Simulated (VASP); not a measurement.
Given:

```
Ni3Si
1.0
    3.50357     0.00000     0.00000
    0.00000     3.50357     0.00000
    0.00000     0.00000     3.50357
Si Ni
1 3
Cartesian
  0.00000   0.00000   0.00000
  0.00000   1.75178   1.75178
  1.75178   0.00000   1.75178
  1.75178   1.75178   0.00000
```

Calculation: PBE GGA, VASP's PBE PAW potentials (set 64) (plane waves; VASP 6.6.1). Settings: 480 eV cut-off, 12×12×12 Γ-centred mesh, first-order Methfessel-Paxton smearing of 0.10 eV, potentials Si Ni.

Each row applies one change to this cell, which was relaxed at other settings and keeps the small stress of the first row; at a fixed cut-off the stress holds a Pulay part, so it need not integrate to ΔE exactly. Stress is in GPa, positive when the cell is compressed.

| change | ΔE (meV/atom) | σxx | σyy | σzz | largest shear component, with its sign (GPa) | largest force (eV/Å) |
|---|---|---|---|---|---|---|
| none | 0.0 | 0.47 | 0.47 | 0.47 | 0.00 | 0.000 |
| uniaxial strain of +0.5 % along z | 0.1 | -0.33 | -0.33 | -1.06 | 0.00 | 0.000 |
| uniaxial strain of -0.5 % along z | 0.4 | 1.31 | 1.31 | 2.05 | 0.00 | 0.000 |
| uniaxial strain of +1.0 % along z | 0.7 | -1.12 | -1.12 | -2.57 | 0.00 | 0.000 |
| uniaxial strain of -1.0 % along z | 1.4 | 2.19 | 2.19 | 3.68 | 0.00 | 0.000 |
| uniaxial strain of +1.5 % along z | 1.8 | -1.86 | -1.86 | -4.03 | 0.00 | 0.000 |
| uniaxial strain of -1.5 % along z | 2.9 | 3.10 | 3.10 | 5.34 | 0.00 | 0.000 |
| uniaxial strain of +2.0 % along z | 3.3 | -2.57 | -2.57 | -5.46 | 0.00 | 0.000 |
| uniaxial strain of -2.0 % along z | 5.0 | 4.04 | 4.04 | 7.06 | 0.00 | 0.000 |
| uniaxial strain of +2.5 % along z | 5.4 | -3.25 | -3.25 | -6.84 | 0.00 | 0.000 |
| uniaxial strain of -2.5 % along z | 7.6 | 5.01 | 5.01 | 8.82 | 0.00 | 0.000 |
| uniaxial strain of +3.0 % along z | 7.9 | -3.90 | -3.90 | -8.19 | 0.00 | 0.000 |
| uniaxial strain of -3.0 % along z | 10.9 | 6.02 | 6.02 | 10.63 | 0.00 | 0.000 |

Failed runs are left out, and for metals the shear rows, which the mesh's noise covers.

The compound is Ni3Si in the L1_2 structure. The run is not spin-polarised, so no magnetic state was tried.
